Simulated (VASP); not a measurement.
Given:

```
CELL_PARAMETERS angstrom
      5.11346     0.00000     0.00000
      0.00000     3.21029     0.00000
      0.00000     0.00000    26.12216
ATOMIC_POSITIONS crystal
  Mg 0.25000 0.50000 0.35809
  Mg 0.75000 0.00000 0.32262
  Mg 0.25000 0.00000 0.46452
  Mg 0.75000 0.50000 0.42905
  Mg 0.25000 0.50000 0.57095
  Mg 0.75000 0.00000 0.53548
  Mg 0.25000 0.00000 0.67738
  Mg 0.75000 0.50000 0.64191
```

These are PBE GGA, VASP's PBE PAW potentials (set 64) (plane waves; VASP) values and carry that method's errors. Settings: PREC = Normal, EDIFF = 1E-5, 400 eV cut-off, 6×9×1 Γ-centred mesh, first-order Methfessel-Paxton smearing of 0.10 eV, potentials Mg.

### Question
The ions are relaxed. What does this cell relax into?

### Answer

```
CELL_PARAMETERS angstrom
      5.11346     0.00000     0.00000
      0.00000     3.21029     0.00000
      0.00000     0.00000    26.12216
ATOMIC_POSITIONS crystal
  Mg 0.25000 0.50000 0.35467
  Mg 0.75000 0.00000 0.32736
  Mg 0.25000 0.00000 0.46184
  Mg 0.75000 0.50000 0.43312
  Mg 0.25000 0.50000 0.56688
  Mg 0.75000 0.00000 0.53816
  Mg 0.25000 0.00000 0.67264
  Mg 0.75000 0.50000 0.64533
```

### Question
How much energy does the relaxation gain?

### Answer
The energy (σ→0) changes by -4.6 meV/atom, in 10 ionic steps.

The cell is a thin slab with vacuum, built from Mg (hcp): (100) face.
